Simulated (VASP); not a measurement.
OSZICAR of a VASP run on ZnCu (space group Pm-3m):

**OSZICAR**
```
       N       E                     dE             d eps       ncg     rms          rms(c)
DAV:   1     0.871347985110E+02    0.87135E+02   -0.83696E+03  1744   0.175E+03
DAV:   2    -0.409033894673E+01   -0.91225E+02   -0.88989E+02  1687   0.279E+02
DAV:   3    -0.603229643654E+01   -0.19420E+01   -0.19395E+01  2023   0.540E+01
DAV:   4    -0.604351367949E+01   -0.11217E-01   -0.11217E-01  1995   0.361E+00
DAV:   5    -0.604364580784E+01   -0.13213E-03   -0.13213E-03  2162   0.418E-01    0.103E+01
DAV:   6    -0.571974751974E+01    0.32390E+00   -0.16228E+01  1837   0.105E+02    0.564E+00
DAV:   7    -0.489892740846E+01    0.82082E+00   -0.36561E+00  1827   0.104E+02    0.269E+00
DAV:   8    -0.489615375494E+01    0.27737E-02   -0.15150E-01  1955   0.478E+00    0.142E+00
DAV:   9    -0.488582497153E+01    0.10329E-01   -0.16596E-02  2053   0.327E+00    0.811E-02
DAV:  10    -0.488582401922E+01    0.95231E-06   -0.63068E-04  2672   0.393E-01    0.397E-02
DAV:  11    -0.488582151548E+01    0.25037E-05   -0.40248E-05  2135   0.211E-01    0.831E-03
DAV:  12    -0.488582025870E+01    0.12568E-05   -0.38547E-06  1849   0.517E-02    0.316E-03
DAV:  13    -0.488581979222E+01    0.46649E-06   -0.49969E-07   952   0.209E-02
   1 F= -.48858198E+01 E0= -.48793343E+01  d E =-.129710E-01
```

Q: Which electronic solver shows in the log?

A: It is blocked Davidson (ALGO = Normal, or the opening steps of other solvers). The INCAR had ALGO = Normal.

Q: Can the final energy be trusted as converged?

A: The run converged. It stopped with EDIFF = 1E-6, NELM = 100 (PBE GGA, plane waves, VASP's PBE PAW potentials (set 64)).

The structure comes from a computed database's ZnCu entry; how it stands against other phases isn't given here. The cell was scaled and not relaxed: it is strongly compressed (a = 2.856 Å, computed pressure about 15.6 GPa), so the energy is not that of the equilibrium crystal. The electron count is odd and the run is not spin-polarised, which forces a metal.
